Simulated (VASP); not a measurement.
# Zr2MoCSeSO2 (an interface model) in VASP: single point with PBEsol+D3(BJ)

Aim: the single point of Zr2MoCSeSO2 (an interface model) with PBEsol+D3(BJ).

All numbers are computed with VASP 6.6.1; they aren't measurements. Logs are shortened: lines on timing, memory, paths and dates and some standing lists are left out, and cuts for length are marked.

### 1 The cell of the first run

The cell holds layers of an interface, 8 atoms: a = 3.220 Å, b = 3.220 Å, c = 26.000 Å, α = 90.00°, β = 90.00°, γ = 120.00°.

### 2 Single point, PBEsol+D3(BJ)

INCAR reads:

```
PREC = Accurate
ENCUT = 520
EDIFF = 1E-6
ISMEAR = 0
SIGMA = 0.04
LREAL = F
LASPH = T
NELM = 120
ALGO = Normal
ISIF = 2
LWAVE = F
LCHARG = T
LDIPOL = T
IDIPOL = 3
DIPOL = 0.5 0.5 0.520
GGA = PS
IVDW = 12
LELF = T
LVHAR = T
LVACPOTAV = T
NBANDS = 43
GGA_COMPAT = F
NELMDL = -8
```

KPOINTS reads:

```
regular mesh
0
Gamma
  12 12 1
```

POSCAR reads:

```
Zr2MoCSeSO2
1.0
    3.2202038906      0.0000000000      0.0000000000
   -1.6101019453      2.7887783746      0.0000000000
    0.0000000000      0.0000000000     26.0000000000
S Mo Se O Zr C
1 1 1 2 2 1
Direct
    0.6666666667      0.3333333333      0.3024997165
    0.3333333333      0.6666666667      0.3607957376
    0.6666666667      0.3333333333      0.4254027183
    0.3333333333      0.6666666667      0.5254848198
    0.6666666667      0.3333333333      0.7044339589
    0.6666666667      0.3333333333      0.5611778650
    0.3333333333      0.6666666667      0.6682033572
    0.0000000000      0.0000000000      0.6146941344
```

Potentials or basis: VASP PAW PBE potentials, release 64 (S, Mo_sv, Se, O, Zr_sv, C).

On the command line:

```console
$ cat potpaw_PBE.64/S/POTCAR potpaw_PBE.64/Mo_sv/POTCAR potpaw_PBE.64/Se/POTCAR potpaw_PBE.64/O/POTCAR potpaw_PBE.64/Zr_sv/POTCAR potpaw_PBE.64/C/POTCAR > POTCAR
$ mpirun -np 1 vasp_std > vasp.out
```

OUTCAR:

```text
PREC = Accurate
   ENCUT = 520
   EDIFF = 1E-6
   ISMEAR = 0
   LREAL = F
   LASPH = T
   NELM = 120
   ISIF = 2
   GGA = PS
   IVDW = 12
   NELMDL = -8
 IVDW          = 12

 ion  position               nearest neighbor table
   1  0.667  0.333  0.302-   2 2.40   2 2.40   2 2.40
   2  0.333  0.667  0.361-   1 2.40   1 2.40   1 2.40   3 2.51   3 2.51   3 2.51
   3  0.667  0.333  0.425-   2 2.51   2 2.51   2 2.51
   4  0.333  0.667  0.525-   6 2.08   6 2.08   6 2.08
   5  0.667  0.333  0.704-   7 2.08   7 2.08   7 2.08
   6  0.667  0.333  0.561-   4 2.08   4 2.08   4 2.08   8 2.32   8 2.32   8 2.32   7 3.35   7 3.35
                             7 3.35
   7  0.333  0.667  0.668-   5 2.08   5 2.08   5 2.08   8 2.32   8 2.32   8 2.32   6 3.35   6 3.35
                             6 3.35
   8  0.000  0.000  0.615-   7 2.32   7 2.32   7 2.32   6 2.32   6 2.32   6 2.32

  LATTYP: Found a hexagonal cell.
 ALAT       =     3.2202038906
 C/A-ratio  =     8.0740229139

  Lattice vectors:

 A1 = (   3.2202038906,   0.0000000000,   0.0000000000)
 A2 = (  -1.6101019453,   2.7887783746,   0.0000000000)
 A3 = (   0.0000000000,   0.0000000000,  26.0000000000)

Analysis of symmetry for initial positions (statically):
=====================================================================
 Subroutine PRICEL returns:
 Original cell was already a primitive cell.

 Routine SETGRP: Setting up the symmetry group for a
 hexagonal supercell.

 Subroutine GETGRP returns: Found  6 space group operations
 (whereof  6 operations were pure point group operations)
 out of a pool of 24 trial point group operations.

The static configuration has the point symmetry C_3v.

Analysis of symmetry for dynamics (positions and initial velocities):
=====================================================================
 Subroutine PRICEL returns:
 Original cell was already a primitive cell.

 Routine SETGRP: Setting up the symmetry group for a
 hexagonal supercell.

 Subroutine GETGRP returns: Found  6 space group operations
 (whereof  6 operations were pure point group operations)
 out of a pool of 24 trial point group operations.

The dynamic configuration has the point symmetry C_3v.

 Subroutine INISYM returns: Found  6 space group operations
 (whereof  6 operations are pure point group operations),
 and found     1 'primitive' translations

----------------------------------------------------------------------------------------

                                     Primitive cell

  volume of cell :     233.4913

  direct lattice vectors                    reciprocal lattice vectors
     3.220203891  0.000000000  0.000000000     0.310539343  0.179289973  0.000000000
    -1.610101945  2.788778375  0.000000000     0.000000000  0.358579946  0.000000000
     0.000000000  0.000000000 26.000000000     0.000000000  0.000000000  0.038461538

  length of vectors
     3.220203891  3.220203891 26.000000000     0.358579946  0.358579946  0.038461538

  position of ions in fractional coordinates (direct lattice)
     0.666666667  0.333333333  0.302499717
     0.333333333  0.666666667  0.360795738
     0.666666667  0.333333333  0.425402718
     0.333333333  0.666666667  0.525484820
     0.666666667  0.333333333  0.704433959
     0.666666667  0.333333333  0.561177865
     0.333333333  0.666666667  0.668203357
     0.000000000  0.000000000  0.614694134

  ion indices of the primitive-cell ions
   primitive index   ion index
                 1           1
                 2           2
                 3           3
                 4           4
                 5           5
                 6           6
                 7           7
                 8           8

----------------------------------------------------------------------------------------

 KPOINTS: regular mesh

Automatic generation of k-mesh.
 Grid dimensions read from file:
 generate k-points for:   12   12    1

 Generating k-lattice:

  Cartesian coordinates                     Fractional coordinates (reciprocal lattice)
     0.025878279  0.014940831  0.000000000     0.083333333  0.000000000  0.000000000
     0.000000000  0.029881662  0.000000000     0.000000000  0.083333333  0.000000000
     0.000000000  0.000000000  0.038461538     0.000000000  0.000000000  1.000000000

  Length of vectors
     0.029881662  0.029881662  0.038461538

  Shift w.r.t. Gamma in fractional coordinates (k-lattice)
     0.000000000  0.000000000  0.000000000

 Subroutine IBZKPT returns following result:
 ===========================================

 Found     19 irreducible k-points:

 Following reciprocal coordinates:
            Coordinates               Weight
  0.000000  0.000000  0.000000      1.000000
  0.083333  0.000000  0.000000      6.000000
  0.166667  0.000000  0.000000      6.000000
  0.250000  0.000000  0.000000      6.000000
  0.333333  0.000000  0.000000      6.000000
  0.416667  0.000000  0.000000      6.000000
[... 11 lines left out ...]
  0.333333  0.250000  0.000000     12.000000
  0.333333  0.333333  0.000000      2.000000
   k-points           NKPTS =     19   k-points in BZ     NKDIM =     19   number of bands    NBANDS=     43
   number of dos      NEDOS =    301   number of ions     NIONS =      8
   total plane-waves  NPLWV = 112896
   dimension x,y,z NGX =    24 NGY =   24 NGZ =  196
   dimension x,y,z NGXF=    48 NGYF=   48 NGZF=  392
   ions per type =               1   1   1   2   2   1
   NGX,Y,Z   is equivalent  to a cutoff of  12.39, 12.39, 12.53 a.u.
   NGXF,Y,Z  is equivalent  to a cutoff of  24.78, 24.78, 25.06 a.u.
 SYSTEM =  unknown system
   PREC   = accura    normal or accurate (medium, high low for compatibility)
   ISTART =      0    job   : 0-new  1-cont  2-samecut
   ICHARG =      2    charge: 1-file 2-atom 10-const
   ISPIN  =      1    spin polarized calculation?
   LNONCOLLINEAR =      F non collinear calculations
   LSORBIT =      F    spin-orbit coupling
   LASPH  =      T    aspherical Exc in radial PAW
   ENCUT  =  520.0 eV  38.22 Ry    6.18 a.u.   5.99  5.99 48.34*2*pi/ulx,y,z
   NELM   =    120;   NELMIN=  2; NELMDL= -8     # of ELM steps
   EDIFF  = 0.1E-05   stopping-criterion for ELM
   LREAL  =      F    real-space projection
   EDIFFG = 0.1E-04   stopping-criterion for IOM
   NSW    =      0    number of steps for IOM
   IBRION =     -1    ionic relax: 0-MD 1-quasi-New 2-CG
   NFREE  =      0    steps in history (QN), initial steepest desc. (CG)
   ISIF   =      2    stress and relaxation
   ISYM   =      2    0-nonsym 1-usesym 2-fastsym
   POTIM  = 0.5000    time-step for ionic-motion
   TEBEG  =    0.0;   TEEND  =   0.0 temperature during run
   PSTRESS=    0.0 pullay stress
   NELECT =      66.0000    total number of electrons
   NUPDOWN=      -1.0000    fix difference up-down
   EMIN   =  10.00;   EMAX   =-10.00  energy-range for DOS
   EFERMI =   0.00;   METHOD = LEGACY
   ISMEAR =     0;   SIGMA  =   0.04  broadening in eV -4-tet -1-fermi 0-gaus
   EFERMI_NEDOS =   21; number of points for ismear=-14 and -15
   IALGO  =     38    algorithm
   IMIX   =      4    mixing-type and parameters
     AMIX     =   0.40;   BMIX     =  1.00
     AMIX_MAG =   1.60;   BMIX_MAG =  1.00
  volume/ion in A,a.u.               =      29.19       196.96
  Fermi-wavevector in a.u.,A,eV,Ry     =   1.074400  2.030321 15.705679  1.154335
  Thomas-Fermi vector in A             =   2.210227
   LORBIT       =      0    0 simple, 1 ext, 2 COOP (PROOUT), +10 PAW based schemes
   GGA     = PS    functional components
   LHFCALC =     F    Hartree Fock is set to
   AEXX    =    0.0000 exact exchange contribution
   IVDW    =    12    specifies the selected vdW correction
   LEPSILON=     F    determine dielectric tensor
   LRPA    =     F    only Hartree local field effects (RPA)
 non-spin polarized calculation
 Gauss-broadening in eV      SIGMA  =   0.04
  energy-cutoff  :      520.00
  volume of cell :      233.49
 maximum number of plane-waves:      6360
 NGX is ok and might be reduce to    24
   NGX = 11   NGY = 11   NGZ = 97

 dipolmoment           0.000000      0.000000      0.062093 electrons x Angstroem

 number of electron      66.0000002 magnetization

 dipolmoment           0.000000      0.000000     -0.020203 electrons x Angstroem

 Free energy of the ion-electron system (eV)
  ---------------------------------------------------
  ext. energy  EPLUGINS =         0.00000000
  ---------------------------------------------------
  free energy    TOTEN  =       -71.97301154 eV

  energy without entropy =      -71.97301154  energy(sigma->0) =      -71.97301154

 E-fermi :   1.1907     XC(G=0):  -6.1165

 val. band max:        0.9152970765   @ k =   0.0000   0.0000   0.0000
 cond. band min:       1.7161740160   @ k =   0.5000   0.0000   0.0000
 fundamental gap:      0.8008769395
 Fermi energy:         1.1907351867

 k-point     1 :       0.0000    0.0000    0.0000
  band No.  band energies     occupation
      1     -59.8788      2.00000
      2     -47.5662      2.00000
      3     -47.5166      2.00000
      4     -34.0842      2.00000
      5     -33.8661      2.00000
      6     -33.8661      2.00000
[... 35 lines left out ...]
     42       4.3137      0.00000
     43       5.5005      0.00000

 k-point     2 :       0.0833    0.0000    0.0000
  band No.  band energies     occupation
      1     -59.8766      2.00000
      2     -47.5580      2.00000
      3     -47.5098      2.00000
      4     -34.0795      2.00000
      5     -33.8893      2.00000
      6     -33.8714      2.00000
[... 35 lines left out ...]
     42       4.4401      0.00000
     43       5.4191      0.00000

 k-point     3 :       0.1667    0.0000    0.0000
  band No.  band energies     occupation
      1     -59.8706      2.00000
      2     -47.5354      2.00000
      3     -47.4911      2.00000
      4     -34.0666      2.00000
      5     -33.9524      2.00000
      6     -33.8858      2.00000
[... 35 lines left out ...]
     42       4.6931      0.00000
     43       5.3264      0.00000

 k-point     4 :       0.2500    0.0000    0.0000
  band No.  band energies     occupation
      1     -59.8623      2.00000
      2     -47.5041      2.00000
      3     -47.4659      2.00000
      4     -34.0489      2.00000
      5     -34.0375      2.00000
      6     -33.9053      2.00000
[... 633 lines left out ...]
     42       5.6627      0.00000
     43       6.0532      0.00000

 k-point    18 :       0.3333    0.2500    0.0000
  band No.  band energies     occupation
      1     -59.8428      2.00000
      2     -47.4253      2.00000
      3     -47.4092      2.00000
      4     -34.1467      2.00000
      5     -34.0420      2.00000
      6     -34.0070      2.00000
[... 35 lines left out ...]
     42       5.7503      0.00000
     43       5.8927      0.00000

 k-point    19 :       0.3333    0.3333    0.0000
  band No.  band energies     occupation
      1     -59.8417      2.00000
      2     -47.4204      2.00000
      3     -47.4064      2.00000
      4     -34.1221      2.00000
      5     -34.0807      2.00000
      6     -34.0046      2.00000
[... 35 lines left out ...]
     42       5.7185      0.00000
     43       5.8256      0.00000

------------------------ aborting loop because EDIFF is reached ----------------------------------------

 Edisp (eV)   -2.20629

 E8    (eV) :    -1.4875

  FORCE on cell =-STRESS in cart. coord.  units (eV):
  Direction    XX          YY          ZZ          XY          YZ          ZX
  --------------------------------------------------------------------------------------
  -------------------------------------------------------------------------------------
  Total       2.20810     2.20810     0.12911     0.00000     0.00000     0.00000
  in kB      15.15163    15.15163     0.88593     0.00000     0.00000     0.00000
  external pressure =       10.40 kB  Pullay stress =        0.00 kB

 VOLUME and BASIS-vectors are now :
 -----------------------------------------------------------------------------
  energy-cutoff  :      520.00
  volume of cell :      233.49
      direct lattice vectors                 reciprocal lattice vectors
     3.220203891  0.000000000  0.000000000     0.310539343  0.179289973  0.000000000
    -1.610101945  2.788778375  0.000000000     0.000000000  0.358579946  0.000000000
     0.000000000  0.000000000 26.000000000     0.000000000  0.000000000  0.038461538

 POSITION                                       TOTAL-FORCE (eV/Angst)
 -----------------------------------------------------------------------------------
      1.61010      0.92959      7.86499        -0.000000     -0.000000     -0.001797
     -0.00000      1.85919      9.38069        -0.000000     -0.000000     -0.047919
      1.61010      0.92959     11.06047         0.000000      0.000000      0.048471
     -0.00000      1.85919     13.66261        -0.000000      0.000000     -0.043025
      1.61010      0.92959     18.31528         0.000000      0.000000      0.041013
      1.61010      0.92959     14.59062        -0.000000      0.000000      0.021748
     -0.00000      1.85919     17.37329         0.000000      0.000000     -0.017667
      0.00000      0.00000     15.98205         0.000000      0.000000     -0.000824
 -----------------------------------------------------------------------------------
    total drift:                                0.000000      0.000000     -0.000454

  FREE ENERGIE OF THE ION-ELECTRON SYSTEM (eV)
  ---------------------------------------------------
  free  energy   TOTEN  =       -74.1793007925 eV

  energy  without entropy=      -74.1793007925  energy(sigma->0) =      -74.17930079

 vacuum level on the upper side and lower side of the slab         6.431         6.836
```

Run time: 21 min. Hardware: 1 thread of Intel Xeon 8259CL, shared host; peak memory 0.5 GiB.

Results:

```yaml
Free_energy: -74.1793 eV
Largest_force: 0.048 eV/Å
Band_gap_on_the_k_mesh: 0.80 eV (least direct gap 1.58 eV)
Dispersion_energy_per_atom: -0.276 eV
```

Forces on the atoms (eV/Å):
```
S    0.000  0.000 -0.002
Mo   0.000  0.000 -0.048
Se   0.000  0.000  0.048
O    0.000  0.000 -0.043
O    0.000  0.000  0.041
Zr   0.000  0.000  0.022
Zr   0.000  0.000 -0.018
C    0.000  0.000 -0.001
```

Caveat: the PAW data sets were made with another functional, which shifts forces and pressure a little.
